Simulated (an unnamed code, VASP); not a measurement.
# Hf16Pt21O27 (o-HfO2(111) on Pt(111), periodic, layer 11.0 A thick, 5 interface O taken out) in two plane-wave programs

Wanted: the spread between two codes on one cell, functional and k mesh. Of the first pair: The structure shown is the start of the unnamed-code relaxation below; VASP solves that cell, so the two are compared at the walk's first step.

Calculated with the unnamed code; plane waves, with VASP 6.6.1 beside it; PBE.

**1. Starting point**

The cell holds 64 atoms: 21 Pt, 27 O and 16 Hf. Its edges and angles: a = 7.427 Å, b = 7.427 Å, c = 18.989 Å, α = 90.0°, β = 90.0°, γ = 60.0°. It derives from HfO2. O-HfO2(111) slab, 4 repeats (11.0 A between outer planes), strained in the plane by up to 3.7 % to a cell of 48 A^2 of Pt(111) (3 repeats); periodic, two interfaces; starting gap 1.9 A. Of 4 lateral registries the lowest after a short relaxation was kept. Relaxed with the MACE-MP-0b2 potential, the cell's length along the normal too. Then 5 of the 8 O of o-HfO2 next to Pt, drawn at random, were taken out, and the atoms relaxed again. Lattice constants are starting values near those of PBE. The structure's axis is c.

**2. The unnamed code: relaxation, PBE**

The unnamed code runs on its default PAW (the set named soft_2) files.

The two programs are compared at the cell with which this relaxation starts, whose forces are those of its first step.

File input.yaml:

```yaml
crystal:
  lattice:
    - [7.42719, 0.0, 0.0]
    - [3.71359, 6.43214, 0.0]
    - [0.0, 0.0, 18.98928]
  atoms:
    - { symbol: Pt, position: [0.70535, 0.43361, 0.96397] }
    - { symbol: Pt, position: [0.95335, 0.37401, 0.10186] }
    - { symbol: Pt, position: [0.78339, 0.58531, 0.23611] }
    - { symbol: Pt, position: [0.41802, 0.28875, 0.9707] }
    - { symbol: Pt, position: [0.66481, 0.23857, 0.11051] }
    - { symbol: Pt, position: [0.49886, 0.44362, 0.23492] }
    - { symbol: Pt, position: [0.13483, 0.13047, 0.97949] }
    - { symbol: Pt, position: [0.37793, 0.09526, 0.11242] }
    - { symbol: Pt, position: [0.19649, 0.3125, 0.24412] }
    - { symbol: Pt, position: [0.83834, 0.00714, 0.98771] }
    - { symbol: Pt, position: [0.09164, 0.95065, 0.1161] }
    - { symbol: Pt, position: [0.92658, 0.16293, 0.25123] }
    - { symbol: Pt, position: [0.55968, 0.8608, 0.98841] }
    - { symbol: Pt, position: [0.81414, 0.8019, 0.11117] }
    - { symbol: Pt, position: [0.63681, 0.01889, 0.23621] }
    - { symbol: Pt, position: [0.28323, 0.6997, 0.99434] }
    - { symbol: Pt, position: [0.53223, 0.65947, 0.11387] }
    - { symbol: Pt, position: [0.35007, 0.87892, 0.23972] }
    - { symbol: Pt, position: [0.99116, 0.57312, 0.96149] }
    - { symbol: Pt, position: [0.23268, 0.513, 0.11252] }
    - { symbol: Pt, position: [0.0735, 0.73836, 0.24281] }
    - { symbol: O, position: [0.60746, 0.99845, 0.34833] }
    - { symbol: O, position: [0.4343, 0.59716, 0.37814] }
    - { symbol: Hf, position: [0.62612, 0.26366, 0.37053] }
    - { symbol: Hf, position: [0.62972, 0.72246, 0.37552] }
    - { symbol: Hf, position: [0.11756, 0.79707, 0.38973] }
    - { symbol: O, position: [0.96351, 0.62837, 0.3954] }
    - { symbol: Hf, position: [0.11239, 0.30312, 0.38354] }
    - { symbol: O, position: [0.25113, 0.99348, 0.41809] }
    - { symbol: O, position: [0.80965, 0.39536, 0.40691] }
    - { symbol: O, position: [0.36569, 0.31455, 0.42789] }
    - { symbol: O, position: [0.84417, 0.0296, 0.44186] }
    - { symbol: O, position: [0.20779, 0.72141, 0.49541] }
    - { symbol: O, position: [0.60677, 0.75798, 0.48319] }
    - { symbol: O, position: [0.09104, 0.31498, 0.51112] }
    - { symbol: Hf, position: [0.30916, 0.94894, 0.53062] }
    - { symbol: Hf, position: [0.29595, 0.43117, 0.53309] }
    - { symbol: Hf, position: [0.77892, 0.49737, 0.54861] }
    - { symbol: O, position: [0.61795, 0.33512, 0.53895] }
    - { symbol: Hf, position: [0.78956, 0.00146, 0.54564] }
    - { symbol: O, position: [0.90298, 0.69841, 0.57968] }
    - { symbol: O, position: [0.46892, 0.09569, 0.57318] }
    - { symbol: O, position: [0.02546, 0.03639, 0.5873] }
    - { symbol: O, position: [0.48456, 0.70969, 0.60573] }
    - { symbol: O, position: [0.88114, 0.41039, 0.65251] }
    - { symbol: O, position: [0.26978, 0.4562, 0.64188] }
    - { symbol: O, position: [0.75605, 0.01809, 0.67329] }
    - { symbol: Hf, position: [0.95863, 0.65956, 0.6888] }
    - { symbol: Hf, position: [0.9763, 0.12177, 0.69315] }
    - { symbol: Hf, position: [0.44132, 0.19329, 0.69625] }
    - { symbol: O, position: [0.28614, 0.03341, 0.69873] }
    - { symbol: Hf, position: [0.447, 0.68364, 0.71031] }
    - { symbol: O, position: [0.57155, 0.37226, 0.75013] }
    - { symbol: O, position: [0.13152, 0.797, 0.72142] }
    - { symbol: O, position: [0.69499, 0.71575, 0.74717] }
    - { symbol: O, position: [0.1255, 0.44128, 0.76703] }
    - { symbol: O, position: [0.46639, 0.11092, 0.81277] }
    - { symbol: O, position: [0.98413, 0.15811, 0.81214] }
    - { symbol: O, position: [0.39707, 0.76521, 0.82401] }
    - { symbol: Hf, position: [0.66855, 0.22488, 0.84952] }
    - { symbol: Hf, position: [0.65646, 0.78459, 0.85451] }
    - { symbol: Hf, position: [0.12014, 0.86255, 0.87369] }
    - { symbol: Hf, position: [0.16587, 0.28937, 0.85587] }
    - { symbol: O, position: [0.84831, 0.90962, 0.82622] }
kpoints:
  mp_grid: { grid: [3, 3, 1] }
hamiltonian:
  xc: pbe
scf:
  occupations: { method: fermi_dirac, width: 0.1 }
output:
  forces: true
relax:
  f_tol: 0.04
  max_steps: 150
  cell: { fix: [a, b, alpha, beta, gamma] }
```

Started as:

```bash
$ dft run input.yaml --threads 5 --pin off --max-ram 81920MiB --backend cuda --events-out ev --progress --plain --runs-dir out
```

Numbers of over 12 decimals in the logs are rounded to 6 here.

The program printed:

```text
Engine: dft, x86_64-unknown-linux-gnu
Pseudopotentials: kind: paw
Pseudopotential: Pt, paw, valence charge 18, recommended cutoff 420 eV (normal), Pt.paw
Pseudopotential: O, paw, valence charge 6, recommended cutoff 420 eV (normal), O.paw
Pseudopotential: Hf, paw, valence charge 26, recommended cutoff 420 eV (normal), Hf.paw
Functional definition: PBE
  parameter kappa = 0.804
  parameter beta = 0.066725
  exchange = pbe_x(kappa = kappa, mu = beta*pi^2/3)
  correlation = pbe_c(beta = beta)
device memory: the entry about to start is reckoned to put 20.4 GiB on a device that reports 59.1 GiB free
GPU FFT provider: cuFFT
GPU libraries: cuBLAS 13.8.2, cuFFT 12.4.0, cuSOLVER 12.3.4
Crystal: 64 atoms, lattice volume = 907.170 Å³
Basis set: ecut = 420 eV, 17811 PW (Γ), exchange–correlation on 100×100×256 points (8 copies of the dense FFT grid, shifted against one another)
Bands: 574, of which v1, the nominal top of the filled ones, is band 478 counted from 1 (477 counted from 0)
Symmetry: 1 space group operations
Space group: P1 (ITA 1), of the structure as read, at distance tolerance 9.7e-5 Å
k-points: 5 of 9 (time reversal used)
Non-local potential: Pt, projectors of the file, l = 0: 3, l = 1: 2, l = 2: 2, l = 3: 1
Non-local potential: O, projectors of the file, l = 0: 2, l = 1: 2, l = 2: 1
Non-local potential: Hf, projectors of the file, l = 0: 3, l = 1: 2, l = 2: 2, l = 3: 3
PAW form: soft (Blöchl's): semilocal exchange-correlation on the pseudo side does not see the compensation charge
PAW one-centre angular grid: Pt, 590 points (default); XC on 64 Gauss nodes
PAW one-centre angular grid: O, 110 points (default); XC on 64 Gauss nodes
PAW one-centre angular grid: Hf, 590 points (default); XC on 64 Gauss nodes
Initial density: superposition of atomic densities (neutral atoms: chi_scale 0, normalization atom), corrected by the library's trained network
Initial wavefunctions: pseudopotential atomic-orbital guess
GPU buffer pool allocated for 320000 grid points (all kernels)
GPU transforms: local potential and band sums: pruned to the plane-wave sphere, on 50×50×125
Functional: x = pbe(κ = 0.804, μ = 0.219515), c = pbe(β = 0.066725)
SCF iter   1: F=—  HF=-529918.853245 eV  |F-HF|=—  |Δ(HF+E_count)|=         —  Δρ=1.01e-2  dr2=1.11e1  ethr=1.77e-3  ⟨swp⟩=5.0  Hψ=8956  notcnv=0  defer=177
preconditioner: auto → LDOS  [metal: Δε(μ)=0.017 eV  Ē_g=14.760 eV  σ=0.100 eV  W_gap=0.04  n_scr=310 (ndim 8)  ℏωp=33.9 eV  f_vac=0.029  D(μ)=24.63/eV (n_scr^D=186)  β→1.0]
SCF iter   2: F=—  HF=-529918.857730 eV  |F-HF|=—  |Δ(HF+E_count)|=   4.49e-3  Δρ=1.22e-2  dr2=5.09e0  ethr=1.16e-3  ⟨swp⟩=2.0  Hψ=3526  notcnv=0  defer=207
SCF iter   3: F=—  HF=-529918.285215 eV  |F-HF|=—  |Δ(HF+E_count)|=   5.73e-1  Δρ=4.34e-3  dr2=5.60e-1  ethr=5.32e-4  ⟨swp⟩=2.0  Hψ=3427  notcnv=0  defer=318
SCF iter   4: F=—  HF=-529918.254930 eV  |F-HF|=—  |Δ(HF+E_count)|=   3.03e-2  Δρ=3.26e-3  dr2=2.05e-1  ethr=5.86e-5  ⟨swp⟩=2.0  Hψ=4420  notcnv=0  defer=305
SCF iter   5: F=—  HF=-529918.223193 eV  |F-HF|=—  |Δ(HF+E_count)|=   3.17e-2  Δρ=8.82e-4  dr2=1.91e-2  ethr=2.15e-5  ⟨swp⟩=2.0  Hψ=3995  notcnv=0  defer=297
SCF iter   6: F=—  HF=-529918.224150 eV  |F-HF|=—  |Δ(HF+E_count)|=   9.57e-4  Δρ=5.28e-4  dr2=4.16e-3  ethr=1.99e-6  ⟨swp⟩=2.0  Hψ=3813  notcnv=0  defer=286
SCF iter   7: F=—  HF=-529918.225083 eV  |F-HF|=—  |Δ(HF+E_count)|=   9.34e-4  Δρ=1.95e-4  dr2=5.38e-4  ethr=4.35e-7  ⟨swp⟩=2.0  Hψ=3853  notcnv=0  defer=278
SCF iter   8: F=—  HF=-529918.220892 eV  |F-HF|=—  |Δ(HF+E_count)|=   4.19e-3  Δρ=1.00e-4  dr2=1.27e-4  ethr=5.63e-8  ⟨swp⟩=2.0  Hψ=3954  notcnv=0  defer=278
SCF iter   9: F=—  HF=-529918.226331 eV  |F-HF|=—  |Δ(HF+E_count)|=   5.44e-3  Δρ=4.67e-5  dr2=2.85e-5  ethr=1.33e-8  ⟨swp⟩=2.0  Hψ=3918  notcnv=0  defer=278
SCF iter  10: F=—  HF=-529918.226371 eV  |F-HF|=—  |Δ(HF+E_count)|=   4.06e-5  Δρ=2.11e-5  dr2=5.46e-6  ethr=2.98e-9  ⟨swp⟩=2.2  Hψ=4864  notcnv=0  defer=270
SCF iter  11: F=—  HF=-529918.226371 eV  |F-HF|=—  |Δ(HF+E_count)|=   3.91e-7  Δρ=1.13e-5  dr2=1.41e-6  ethr=5.72e-10  ⟨swp⟩=2.0  Hψ=3933  notcnv=0  defer=270
SCF iter  12: F=—  HF=-529918.226371 eV  |F-HF|=—  |Δ(HF+E_count)|=   1.03e-7  Δρ=4.29e-6  dr2=2.20e-7  ethr=1.48e-10  ⟨swp⟩=2.0  Hψ=4219  notcnv=0  defer=270
SCF iter  13: F=-529918.226371 eV  HF=-529918.226371 eV  |F-HF|=4.33e-8  |Δ(HF+E_count)|=   1.64e-8  Δρ=1.96e-6  dr2=5.13e-8  ethr=1.05e-11  ⟨swp⟩=3.2  Hψ=7276  notcnv=0
SCF 1 converged in 13 iterations: F = -529918.226371 eV  dr2 = 5.13e-8
  greatest PAW one-centre occupation: 1.000 electrons in one spin orbital (limit 2), on the Pt atom at site 15 (counted from 0), in its partial waves of l = 0
[...]
--- Relaxed structure (13 steps of the walk, 12 accepted, 2 SCFs on fresh bases) ---
  F+E_penalty+E_count = -529919.27273158 eV   max|allowed force component| = 9.314e-3 eV/Å   (the final SCF, on the basis selected at the relaxed cell)
  cell:  # Å, volume = 883.2198 Å³
    - [7.42719, 0, 0]
    - [3.71359, 6.43214, 0]
    - [0, 0, 18.487951]
  atoms:
    - { symbol: Pt, position: [0.727174, 0.425768, 0.965161] }
    - { symbol: Pt, position: [0.961102, 0.359364, 0.104563] }
    - { symbol: Pt, position: [0.785375, 0.578465, 0.239012] }
    - { symbol: Pt, position: [0.426462, 0.280328, 0.972618] }
    - { symbol: Pt, position: [0.674048, 0.224105, 0.113076] }
    - { symbol: Pt, position: [0.493277, 0.442718, 0.236122] }
    - { symbol: Pt, position: [0.154096, 0.111931, 0.981079] }
    - { symbol: Pt, position: [0.384450, 0.081284, 0.111774] }
    - { symbol: Pt, position: [0.199825, 0.308697, 0.241921] }
    - { symbol: Pt, position: [0.852261, 0.00208591, 0.988693] }
    - { symbol: Pt, position: [0.100097, 0.934930, 0.115089] }
    - { symbol: Pt, position: [0.928307, 0.154685, 0.259188] }
    - { symbol: Pt, position: [0.576084, 0.849583, 0.990839] }
    - { symbol: Pt, position: [0.822087, 0.786632, 0.111596] }
    - { symbol: Pt, position: [0.634265, 0.017735, 0.235702] }
    - { symbol: Pt, position: [0.298201, 0.691142, 0.989642] }
    - { symbol: Pt, position: [0.538472, 0.644609, 0.111598] }
    - { symbol: Pt, position: [0.349394, 0.873810, 0.237774] }
    - { symbol: Pt, position: [1.002270, 0.575226, 0.960662] }
    - { symbol: Pt, position: [0.243055, 0.501953, 0.108537] }
    - { symbol: Pt, position: [0.069798, 0.731680, 0.238506] }
    - { symbol: O, position: [0.610410, 1.018792, 0.346880] }
    - { symbol: O, position: [0.440458, 0.612759, 0.371562] }
    - { symbol: Hf, position: [0.628269, 0.283089, 0.378004] }
    - { symbol: Hf, position: [0.636647, 0.743681, 0.374700] }
    - { symbol: Hf, position: [0.120928, 0.813365, 0.382941] }
    - { symbol: O, position: [0.973156, 0.639267, 0.395225] }
    - { symbol: Hf, position: [0.107928, 0.317853, 0.384628] }
    - { symbol: O, position: [0.248983, 1.007241, 0.417912] }
    - { symbol: O, position: [0.802619, 0.419558, 0.421297] }
    - { symbol: O, position: [0.364734, 0.323499, 0.430184] }
    - { symbol: O, position: [0.852066, 0.034098, 0.443607] }
    - { symbol: O, position: [0.233016, 0.722547, 0.493354] }
    - { symbol: O, position: [0.619712, 0.801688, 0.486850] }
    - { symbol: O, position: [0.092948, 0.312218, 0.514581] }
    - { symbol: Hf, position: [0.286909, 0.965398, 0.531122] }
    - { symbol: Hf, position: [0.278022, 0.451860, 0.534673] }
    - { symbol: Hf, position: [0.769622, 0.503986, 0.540686] }
    - { symbol: O, position: [0.614499, 0.336627, 0.539411] }
    - { symbol: Hf, position: [0.760914, 0.000218867, 0.543546] }
    - { symbol: O, position: [0.935601, 0.682998, 0.576144] }
    - { symbol: O, position: [0.446256, 0.118146, 0.579280] }
    - { symbol: O, position: [0.014817, 0.025862, 0.586846] }
    - { symbol: O, position: [0.492934, 0.715267, 0.603299] }
    - { symbol: O, position: [0.886705, 0.407131, 0.648631] }
    - { symbol: O, position: [0.295204, 0.480146, 0.647514] }
    - { symbol: O, position: [0.745523, 0.00637298, 0.670504] }
    - { symbol: Hf, position: [0.948494, 0.659104, 0.688625] }
    - { symbol: Hf, position: [0.951988, 0.129865, 0.693152] }
    - { symbol: Hf, position: [0.425087, 0.192050, 0.695932] }
    - { symbol: O, position: [0.270405, 0.029333, 0.696476] }
    - { symbol: Hf, position: [0.429453, 0.672906, 0.706366] }
    - { symbol: O, position: [0.593266, 0.353048, 0.747320] }
    - { symbol: O, position: [0.114059, 0.801268, 0.730625] }
    - { symbol: O, position: [0.689638, 0.703858, 0.744093] }
    - { symbol: O, position: [0.133798, 0.428090, 0.761981] }
    - { symbol: O, position: [0.451033, 0.111372, 0.815446] }
    - { symbol: O, position: [0.976288, 0.158259, 0.814351] }
    - { symbol: O, position: [0.400358, 0.739800, 0.821881] }
    - { symbol: Hf, position: [0.660073, 0.228174, 0.852149] }
    - { symbol: Hf, position: [0.637128, 0.790666, 0.853072] }
    - { symbol: Hf, position: [0.115790, 0.845194, 0.864327] }
    - { symbol: Hf, position: [0.148833, 0.288298, 0.856510] }
    - { symbol: O, position: [0.826020, 0.915075, 0.828699] }
```

The job ended after 34 s (1 × NVIDIA H100 80GB HBM3 with 5 threads of AMD EPYC 7R13 (Zen 3), shared host; peak memory 1.4 GiB).

(Part 1 of 2 ends here.)

[Lines on the potential files, build, host, timing and source positions are cut from VASP's logs without a mark.]

[Logs are printed without paths, hosts, clocks, repeated set-up lines and the standing remarks that a program may print on its own settings, such as how far it seeks lower states.]

[Hosts, paths, dates, database ids (printed as entryN), source tags and the programs' standing remarks are cut or masked in the printed files.]

[VASP runs that did not converge can be left out without a line of their own.]
